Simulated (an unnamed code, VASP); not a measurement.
**HfTeSe in two plane-wave programs**

Wanted: the spread between two codes on one cell, functional and k mesh. Of the first pair: The structure shown is the start of the unnamed-code relaxation below; VASP solves that cell, so the two are compared at the walk's first step.

Main program and level: unnamed code; plane waves, with VASP 6.6.1 beside it; PBEsol.

### Step 1. Starting point

The cell holds 3 atoms: 1 Hf, 1 Se and 1 Te. Cell: a = 3.793 Å, b = 3.736 Å, c = 30.000 Å, α = 90.0°, β = 90.0°, γ = 120.5°. Vacuum lies along c.

### Step 2. The unnamed code: relaxation, PBEsol

The unnamed code runs on its PAW soft_1 files.

The two programs are compared at the cell with which this relaxation starts, whose forces are those of its first step.

Input file input.yaml:

```yaml
crystal:
  lattice:
    - [3.7926951833, 0.0, 0.0]
    - [-1.8963475917, 3.21887897, 0.0]
    - [0.0, 0.0, 30.0]
  atoms:
    - { symbol: Hf, position: [-0.0001177245, -0.000235449, 0.3364619244] }
    - { symbol: Se, position: [0.3343688329, 0.6687376658, 0.3861878634] }
    - { symbol: Te, position: [0.6657488916, 0.3314977833, 0.2740168789] }
  periodic: [true, true, false]
kpoints:
  mp_grid: { grid: [12, 12, 1] }
hamiltonian:
  xc: pbesol
  pseudopotentials: { kind: paw, paw: { folder: soft_1 }, xc_functional: pbe }
scf:
  occupations: { method: methfessel_paxton, width: 0.2 }
output:
  forces: true
  stress: true
  eigenvalues: true
relax:
  adjacent_minimum: "off"
  f_tol: 0.001
  max_steps: 60
```

The run is started by

```bash
dft run input.yaml --threads 4 --pin off --max-ram 16384MiB --backend cpu --events-out ev --progress --plain --runs-dir out
```

Numbers of over 12 decimals in the logs are rounded to 6 here.

What it wrote:

```text
Warning: output.stress: scf.convergence.dr2_threshold = 1e-9 eV (the default of a walk held to its f_tol) is looser than the 3e-10 eV advised for a printed stress (1e-10 eV for each atom of the cell: 3). What an SCF threshold leaves in a stress goes as its square root, and in the free energy as the threshold itself, and one threshold admits the most on a small cell: [figures from the program's tests cut] Every solve  [...]
Engine: dft, x86_64-unknown-linux-gnu
Pseudopotentials: kind: paw
Pseudopotential: Hf, paw, valence charge 26, recommended cutoff 420 eV (normal), soft_1/Hf.paw
Pseudopotential: Se, paw, valence charge 16, recommended cutoff 420 eV (normal), soft_1/Se.paw
Pseudopotential: Te, paw, valence charge 16, recommended cutoff 420 eV (normal), soft_1/Te.paw
Functional definition: PBEsol
  exchange = pbesol_x
  correlation = pbesol_c
Crystal: 3 atoms, lattice volume = 366.247 Å³
Basis set: ecut = 420 eV, 7193 PW (Γ), exchange–correlation on 54×50×432 points (8 copies of the dense FFT grid, shifted against one another)
Bands: 35, of which v1, the nominal top of the filled ones, is band 29 counted from 1 (28 counted from 0)
Symmetry: 2 space group operations
Space group: Cm (ITA 8), of the structure as read, at distance tolerance 7.2e-5 Å
k-points: 43 of 144 (time reversal used)
Non-local potential: Hf, projectors of the file, l = 0: 3, l = 1: 2, l = 2: 2, l = 3: 3
Non-local potential: Se, projectors of the file, l = 0: 2, l = 1: 2, l = 2: 3, l = 3: 1
Non-local potential: Te, projectors of the file, l = 0: 2, l = 1: 2, l = 2: 2, l = 3: 1
PAW form: soft (Blöchl's): semilocal exchange-correlation on the pseudo side does not see the compensation charge
PAW frozen core: Hf, regenerated for the run's functional, and the local potential with it (the file was generated under x = pbe(κ = 0.804, μ = 0.219515), c = pbe(β = 0.066725))
PAW frozen core: Se, regenerated for the run's functional, and the local potential with it (the file was generated under x = pbe(κ = 0.804, μ = 0.219515), c = pbe(β = 0.066725))
PAW frozen core: Te, regenerated for the run's functional, and the local potential with it (the file was generated under x = pbe(κ = 0.804, μ = 0.219515), c = pbe(β = 0.066725))
PAW one-centre angular grid: Hf, 590 points (default); XC on 64 Gauss nodes
PAW one-centre angular grid: Se, 590 points (default); XC on 64 Gauss nodes
PAW one-centre angular grid: Te, 590 points (default); XC on 64 Gauss nodes
Initial density: superposition of atomic densities (neutral atoms: chi_scale 0, normalization atom)
Initial wavefunctions: pseudopotential atomic-orbital guess
Functional: x = pbesol(κ = 0.804, μ = 0.123457), c = pbesol(β = 0.046)
iter 1 solved again at ethr=2.19e-3 eV; its pass at ethr=3.10e-3 eV (dr2=1.27e0 eV) is discarded
SCF iter   1: F=—  HF=-27928.101222 eV  |F-HF|=—  |Δ(HF+E_count)|=         —  Δρ=1.55e-2  dr2=1.30e0  ethr=2.19e-3  ⟨swp⟩=1.0  Hψ=10822  notcnv=0
preconditioner: auto → LDOS  [metal: Δε(μ)=0.103 eV  Ē_g=11.658 eV  σ=0.200 eV  W_gap=0.39  n_scr=48 (ndim 8)  ℏωp=10.6 eV  f_vac=0.758  D(μ)=0.69/eV (n_scr^D=4)  β→1.0]
SCF iter   2: F=—  HF=-27928.071704 eV  |F-HF|=—  |Δ(HF+E_count)|=   2.95e-2  S|Δr|=    0.00e0  Δρ=1.11e-2  dr2=1.31e0  ethr=2.19e-3  ⟨swp⟩=5.0  Hψ=4499  notcnv=0  defer=25
SCF iter   3: F=—  HF=-27927.740396 eV  |F-HF|=—  |Δ(HF+E_count)|=   3.31e-1  S|Δr|=    0.00e0  Δρ=2.63e-3  dr2=1.38e-1  ethr=2.19e-3  ⟨swp⟩=4.0  Hψ=4201  notcnv=0  defer=48
SCF iter   4: F=—  HF=-27927.716809 eV  |F-HF|=—  |Δ(HF+E_count)|=   2.36e-2  S|Δr|=    0.00e0  Δρ=1.03e-3  dr2=4.65e-3  ethr=2.38e-4  ⟨swp⟩=2.8  Hψ=2658  notcnv=0  defer=48
SCF iter   5: F=—  HF=-27927.716275 eV  |F-HF|=—  |Δ(HF+E_count)|=   5.35e-4  S|Δr|=    0.00e0  Δρ=2.67e-4  dr2=1.35e-4  ethr=8.01e-6  ⟨swp⟩=3.0  Hψ=3217  notcnv=0  defer=48
SCF iter   6: F=—  HF=-27927.716332 eV  |F-HF|=—  |Δ(HF+E_count)|=   5.75e-5  S|Δr|=    0.00e0  Δρ=5.79e-5  dr2=1.56e-5  ethr=2.32e-7  ⟨swp⟩=3.3  Hψ=3353  notcnv=0  defer=48
[...]
SCF iter   4: F=—  HF=-27927.714750 eV  |F-HF|=—  |Δ(HF+E_count)|=   2.84e-6  S|Δr|=    0.00e0  Δρ=4.22e-5  dr2=1.06e-5  ethr=8.34e-7  ⟨swp⟩=3.0  Hψ=2376  notcnv=0  defer=51
SCF iter   5: F=—  HF=-27927.714757 eV  |F-HF|=—  |Δ(HF+E_count)|=   7.29e-6  S|Δr|=    0.00e0  Δρ=2.24e-5  dr2=1.77e-6  ethr=1.83e-8  ⟨swp⟩=3.3  Hψ=3174  notcnv=0  defer=51
SCF iter   6: F=-27927.714757 eV  HF=-27927.714757 eV  |F-HF|=3.71e-7  |Δ(HF+E_count)|=   1.64e-8  S|Δr|=    0.00e0  Δρ=7.63e-6  dr2=1.18e-7  ethr=1.04e-9  ⟨swp⟩=18.7  Hψ=9451  notcnv=0
SCF 2 converged in 6 iterations: F = -27927.714757 eV  dr2 = 1.18e-7
relax step   2: F+E_penalty+E_count = -27927.71475742 eV  Δ(F+E_penalty+E_count) = +1.665e-3 eV  max|allowed force component| = 1.708e-1 eV/Å  Δτ_max = 0.0284 Å  (6 SCF iters, dr2 threshold 6.03e-7 eV, rejected (line search))
[...]
relax step   3: F+E_penalty+E_count = -27927.71761514 eV  Δ(F+E_penalty+E_count) = -1.193e-3 eV  max|allowed force component| = 8.661e-3 eV/Å  Δτ_max = 0.0113 Å  (7 SCF iters, dr2 threshold 1.00e-7 eV, accepted)
[...]
relax step   4: F+E_penalty+E_count = -27927.71762208 eV  Δ(F+E_penalty+E_count) = -6.940e-6 eV  max|allowed force component| = 4.763e-3 eV/Å  Δτ_max = 0.0015 Å  (5 SCF iters, dr2 threshold 4.69e-9 eV, accepted)
[...]
relax step   5: F+E_penalty+E_count = -27927.71762384 eV  Δ(F+E_penalty+E_count) = -1.755e-6 eV  max|allowed force component| = 1.057e-3 eV/Å  Δτ_max = 0.0004 Å  (5 SCF iters, accepted)
[...]
relax step   6: F+E_penalty+E_count = -27927.71762404 eV  Δ(F+E_penalty+E_count) = -1.985e-7 eV  max|allowed force component| = 5.167e-5 eV/Å  Δτ_max = 0.0002 Å  (4 SCF iters, accepted)
SCF converged after 4 iterations
Stability not checked: this state was not tested for a lower state beside it, because cold or Methfessel-Paxton smearing, or corrected tetrahedra, fill the levels in a way that the test cannot read (fill_not_monotonic; see scf.lower_state_search)
Free energy (F): -27927.717624 eV
Harris-Foulkes:  -27927.717624 eV  (|F-HF|=1.99e-9)
Internal energy: -27927.714748 eV  (E = F + TS)
E sigma→0 (E₀):  -27927.716905 eV
Entropy (-TS):   -0.002876 eV (-0.959 meV/atom)
Fermi energy:    -4.788889 eV
--- Per-component energies (eV) ---
  E_band       = -1691.877537
  E_kinetic    = 691.022385
  E_local      = -159642.487061  (includes V_loc(G=0)·N_el)
  E_nonlocal   = -217.237812
  E_hartree    = 79285.787178
  E_xc         = -470.204277
  E_vxc        = -446.237604  (∫ρ·V_xc dr)
  E_paw        = -14257.000701  (= ΣΔE_a)
  E_vpaw       = -648.509727  (= ΣTr[D̂ρ^β])
  E_aug_tail   = -0.000187  (compensation charges beyond the density's cutoff)
  E_ewald      = 66679.771409
  E_core_change = 2.634319  (= ΣΔE_core)
  E_smearing   = -0.002876  (= −TS)
  E_closure    = 0.000000  (closes the sum)
  Σ components = -27927.717624   (vs F -27927.717624, Δ=0.00e0)
--- Forces (eV/Å), atoms counted from 1 ---
  atom   1  Hf     0.00000000    -0.00003678    -0.00005118
  atom   2  Se    -0.00000000     0.00000510     0.00001934
  atom   3  Te    -0.00000000     0.00003492     0.00003332
  max |Σ_I F_I| component: 3.24e-6 eV/Å
--- 2D stress c σ (N/m, compression-positive) ---
        0.153778      -0.000000       0.000000
       -0.000000       1.006489       0.000000
        0.000000       0.000000       0.000000
  P = ½ c Tr σ = 0.5801 N/m
--- Band table (eV; the first three rows and the last of 43) ---
  k-point 0: bands = [... 25 lower, -7.4466, -6.6842, -4.4298, -4.2846, -3.8498, -3.6946, -3.5668, -1.1878 (-1.1879°), ... 2 higher]
  k-point 1: bands = [... 25 lower, -7.5663, -6.4455, -5.1108, -4.8362, -3.7138, -3.4318, -3.2392, -1.0316 (-1.0316°), ... 2 higher]
  k-point 2: bands = [... 25 lower, -7.5333, -6.5170, -6.0644, -5.3331, -3.9627, -2.9212, -2.9181, -1.3288 (-1.3288°), ... 2 higher]
  k-point 42: bands = [... 25 lower, -8.1746, -7.7814, -7.3797, -6.7936, -3.3940, -2.9590, -1.9857, -1.1325, ... 2 higher]
  ° read free of the cell's end (the report's vacuum.weakly_bound_levels)
--- Relaxed structure (6 steps of the walk, 5 accepted, 0 SCFs on fresh bases) ---
  F+E_penalty+E_count = -27927.71762404 eV   max|allowed force component| = 5.167e-5 eV/Å
  cell:  # Å, volume = 366.2468 Å³
    - [3.7926951833, 2.9456541854966677e-11, 0.0]
    - [-1.896348, 3.218879, 0.0]
    - [0.0, 0.0, 30.0]
  atoms:
    - { symbol: Hf, position: [-0.000312021, -0.000624043, 0.336463] }
    - { symbol: Se, position: [0.335462, 0.670924, 0.386508] }
    - { symbol: Te, position: [0.664850, 0.329700, 0.273696] }
```

The job ended after 44 s (4 threads of Intel Xeon 6975P-C (Granite Rapids), shared host; peak memory 1 GiB).

The column dr2 measures how far the density is from self-consistency, as an energy; F and HF (Harris–Foulkes) agree once it is small.

### Step 3. VASP: single point, PBEsol, start cell, pair 1

The same cell, functional, mesh and smearing now go to VASP, with its own data sets.

Lines of VASP's logs that name or quote its potential files are left out.

Input file INCAR:

```
SYSTEM = HfTeSe
PREC = Accurate
ENCUT = 400
EDIFF = 1E-06
NELM = 120
ISMEAR = 1
SIGMA = 0.2
LREAL = .FALSE.
ALGO = Normal
GGA = PS
NBANDS = 17
LASPH = .TRUE.
LORBIT = 11
LWAVE = .FALSE.
LCHARG = .FALSE.
ISIF = 2
LDIPOL = .TRUE.
IDIPOL = 3
DIPOL = 0.5 0.5 0.332
LVHAR = .TRUE.
GGA_COMPAT = .FALSE.
NELMDL = -8
KPAR = 2
```

Input file POSCAR:

```
HfTeSe
1.0
    3.7926951833      0.0000000000      0.0000000000
   -1.8963475917      3.2188789700      0.0000000000
    0.0000000000      0.0000000000     30.0000000000
Hf Se Te
1 1 1
Direct
    0.9998822571      0.9997645143      0.3364619333
    0.3343688936      0.6687377873      0.3861878667
    0.6657488538      0.3314977077      0.2740168667
```

Input file KPOINTS:

```
Automatic mesh
0
Gamma
12 12 1
0 0 0
```

The projector-augmented-wave data sets are Hf_pv, Se and Te (PBE family, release 64).

The run is started by

```bash
mpirun -np 2 vasp_std
```

What it wrote:

```text
[banner, memory and clock lines left out]
running    2 mpi-ranks, on    1 nodes
 distrk:  each k-point on    1 cores,    2 groups
 distr:  one band on    1 cores,    1 groups

 POSCAR found type information on POSCAR HfSeTe
 POSCAR found :  3 types and       3 ions
|                                                                             |
|               ----> ADVICE to this user running VASP <----                  |
|                                                                             |
|     You enforced a specific xc type in the INCAR file but a different       |
|     [... a line on the potential file left out ...]
|     I HOPE YOU KNOW WHAT YOU ARE DOING!                                     |
|                                                                             |

 LDA part: xc-table for (Slater+PW92), standard interpolation
 POSCAR, INCAR and KPOINTS ok, starting setup
 FFT: planning ... GRIDC
 FFT: planning ... GRID_SOFT
 FFT: planning ... GRID
 WAVECAR not read
 entering main loop
       N       E                     dE             d eps       ncg     rms          rms(c)
DAV:   1     0.946460385234E+02    0.94646E+02   -0.80573E+03  1830   0.736E+02
DAV:   2    -0.115930405452E+02   -0.10624E+03   -0.10389E+03  1935   0.151E+02
DAV:   3    -0.218501079322E+02   -0.10257E+02   -0.10199E+02  2146   0.474E+01
DAV:   4    -0.220435961539E+02   -0.19349E+00   -0.19327E+00  2281   0.761E+00
DAV:   5    -0.220457476844E+02   -0.21515E-02   -0.21510E-02  2235   0.684E-01
DAV:   6    -0.220457968026E+02   -0.49118E-04   -0.49116E-04  2291   0.850E-02
DAV:   7    -0.220457974475E+02   -0.64490E-06   -0.64469E-06  2212   0.903E-03
DAV:   8    -0.220457974571E+02   -0.95940E-08   -0.97909E-08  1643   0.122E-03    0.476E+01
DAV:   9    -0.211323652229E+02    0.91343E+00   -0.28599E+00  1631   0.756E+00    0.331E+01
DAV:  10    -0.210935595807E+02    0.38806E-01   -0.19976E+00  1923   0.699E+00    0.871E+00
DAV:  11    -0.209981516682E+02    0.95408E-01   -0.63241E-01  1854   0.383E+00    0.132E+00
DAV:  12    -0.209949541496E+02    0.31975E-02   -0.51031E-02  1763   0.113E+00    0.952E-01
DAV:  13    -0.209943638151E+02    0.59033E-03   -0.49476E-03  2014   0.381E-01    0.139E-01
DAV:  14    -0.209941954940E+02    0.16832E-03   -0.41001E-04  2041   0.976E-02    0.777E-02
[...]
DAV:  20    -0.209948959877E+02   -0.55569E-04   -0.21492E-06  1944   0.495E-03    0.299E-03
DAV:  21    -0.209949267677E+02   -0.30780E-04   -0.76527E-07  1595   0.295E-03    0.279E-03
DAV:  22    -0.209949379869E+02   -0.11219E-04   -0.10025E-06  1614   0.255E-03    0.686E-04
DAV:  23    -0.209949520802E+02   -0.14093E-04   -0.46897E-07  1467   0.184E-03    0.102E-03
DAV:  24    -0.209949597698E+02   -0.76896E-05   -0.29234E-07  1524   0.134E-03    0.475E-04
DAV:  25    -0.209949613372E+02   -0.15674E-05   -0.19514E-08  1644   0.394E-04    0.251E-04
DAV:  26    -0.209949632309E+02   -0.18937E-05   -0.32273E-08  1465   0.452E-04    0.117E-04
DAV:  27    -0.209949635157E+02   -0.28488E-06   -0.23693E-09  1443   0.148E-04
   1 F= -.20994964E+02 E0= -.20993863E+02  d E =-.330110E-02
```

OUTCAR, selected parts (step 3):

```text
ion  position               nearest neighbor table
   1  1.000  1.000  0.336-   2 2.62   2 2.64   2 2.64   3 2.85   3 2.87   3 2.87
   2  0.334  0.669  0.386-   1 2.62   1 2.64   1 2.64
   3  0.666  0.331  0.274-   1 2.85   1 2.87   1 2.87

  LATTYP: Found a base centered orthorhombic cell.
 ALAT       =     3.7926951833
 B/A-ratio  =     1.6974097914
 C/A-ratio  =     7.9099422838

 Subroutine GETGRP returns: Found  2 space group operations
 (whereof  2 operations were pure point group operations)

The static configuration has the point symmetry C_1h.

 Found     43 irreducible k-points:

   k-points           NKPTS =     43   k-points in BZ     NKDIM =     43   number of bands    NBANDS=     17

   dimension x,y,z NGX =    28 NGY =   24 NGZ =  196
   dimension x,y,z NGXF=    56 NGYF=   48 NGZF=  392

   ENCUT  =  400.0 eV  29.40 Ry    5.42 a.u.   6.18  6.09 48.92*2*pi/ulx,y,z

   NELECT =      22.0000    total number of electrons

 k-points in reciprocal lattice and weights: Automatic mesh
   0.00000000  0.00000000  0.00000000       0.007
   0.08333333  0.00000000  0.00000000       0.028
   0.16666667 -0.00000000  0.00000000       0.028
   0.25000000 -0.00000000  0.00000000       0.028
   0.33333333  0.00000000  0.00000000       0.028
   0.41666667 -0.00000000  0.00000000       0.028
   0.50000000 -0.00000000  0.00000000       0.014
   0.00000000  0.08333333  0.00000000       0.014
   0.08333333  0.08333333  0.00000000       0.028
[...]
0.16666667  0.41666667  0.00000000       0.014
   0.00000000  0.50000000  0.00000000       0.007

 dipolmoment           0.000000      0.000000      0.003059 electrons x Angstroem

 average (electrostatic) potential at core
       1 -45.5675       2 -60.8090       3 -96.4279

 E-fermi :  -2.6834

 k-point     1 :       0.0000    0.0000    0.0000
  band No.  band energies     occupation
    ...
      5     -14.3387      2.00000
      6      -7.7152      2.00000
      7      -5.5162      2.00000
      8      -5.3880      2.00000
      9      -4.5745      2.00000
     10      -2.3383     -0.03490
     11      -2.1963     -0.00307
     12      -1.7530     -0.00000
     13      -1.6111     -0.00000
     14      -1.4419     -0.00000
    ...

 k-point     2 :       0.0833    0.0000    0.0000
  band No.  band energies     occupation
    ...
      6      -7.6229      2.00000
      7      -5.7894      2.00000
      8      -5.3952      2.00000
      9      -4.3573      2.00000
     10      -3.1395      2.00584
     11      -2.6189      0.48401
     12      -1.6954     -0.00000
     13      -1.2438     -0.00000
     14      -1.0999     -0.00000
     15       1.0601     -0.00000
    ...

 k-point     3 :       0.1667   -0.0000    0.0000
  band No.  band energies     occupation
    ...
      7      -6.2702      2.00000
      8      -5.3579      2.00000
      9      -4.4984      2.00000
     10      -4.0061      2.00000
     11      -3.0948      2.01324
     12      -1.9353     -0.00000
     13      -0.7695     -0.00000
     14      -0.7192     -0.00000
     15       0.7553     -0.00000
     16       1.7060      0.00000
    ...

  Total        0.1706390      0.9246874      0.2508512     -0.0000000      0.1255926     -0.0000000
  in kB        0.7464745      4.0451223      1.0973696     -0.0000000      0.5494154     -0.0000000
  external PRESSURE =       1.9629888 kB  Pullay stress =       0.0000000 kB

  energy-cutoff  :      400.00
  volume of cell :      366.25
      direct lattice vectors                 reciprocal lattice vectors
     3.792695183  0.000000000  0.000000000     0.263664743  0.155333582  0.000000000
    -1.896347592  3.218878970  0.000000000     0.000000000  0.310667164  0.000000000
     0.000000000  0.000000000 30.000000000     0.000000000  0.000000000  0.033333333

 POSITION                                       TOTAL-FORCE (eV/Angst)
 -----------------------------------------------------------------------------------
      1.89635      3.21812     10.09386         0.000000     -0.021112      0.017114
     -0.00000      2.15259     11.58564        -0.000000      0.049015      0.072246
      1.89635      1.06705      8.22051         0.000000     -0.027903     -0.089360
 -----------------------------------------------------------------------------------
    total drift:                                0.000000      0.000301      0.000315

  FREE ENERGIE OF THE ION-ELECTRON SYSTEM (eV)
  ---------------------------------------------------
  free  energy   TOTEN  =       -20.9949635157 eV

  energy  without entropy=      -20.9916624155  energy(sigma->0) =      -20.99386315

 vacuum level on the upper side and lower side of the slab         2.132         2.086

 total charge
# of ion       s       p       d       tot
------------------------------------------
    1        0.310   6.462   1.518   8.291
    2        1.460   2.421   0.033   3.915
    3        1.380   2.039   0.037   3.456
--------------------------------------------------
tot          3.151  10.922   1.589  15.662

[... 3 further parts left out ...]
```

The run ends at a pressure of 0.20 GPa, with forces up to 0.094 eV/Å.

### Step 4. Differences

Known differences besides the potentials themselves: the unnamed code cuts the interaction across the vacuum, VASP repeats the sheet with a dipole correction (LDIPOL); the data sets hold 58 valence electrons in the unnamed code (on its PAW soft_1 files) and 22 in VASP; the cutoff is 420 eV in the unnamed code and 400 eV in VASP; the unnamed code makes its cores anew for this functional, VASP keeps those of its PBE data sets. Total energies have different zeros and are not compared.

Forces (eV/Å; atoms numbered as in POSCAR):

```csv
atom,"unnamed code x, y, z","VASP x, y, z"
Hf1,"0.000, -0.021, 0.001","0.000, -0.021, 0.017"
Se2,"0.000, 0.049, 0.097","0.000, 0.049, 0.072"
Te3,"0.000, -0.028, -0.098","0.000, -0.028, -0.089"
```

The forces differ by 10 meV/Å r.m.s., which is 23.8 % of the r.m.s. force of 0.044 eV/Å (both taken over all components). Where the cell holds vacuum, a pressure given here is an average over it and none of the material.

### Step 5. The unnamed code: relaxation, PBEsol

This run makes the geometry at which the two programs are then compared.

The structure compared here is the end of the unnamed-code relaxation.

This is the run of step 2 again, met here at its other cell.

(Continued in part 2 of 2.)

[Lines on the potential files, build, host, timing and source positions are cut from VASP's logs without a mark.]

[Logs are printed without paths, hosts, clocks, repeated set-up lines and the standing remarks that a program may print on its own settings, such as how far it seeks lower states.]

[Hosts, paths, dates, database ids (printed as entryN), source tags and the programs' standing remarks are cut or masked in the printed files.]

[VASP runs that did not converge can be left out without a line of their own.]
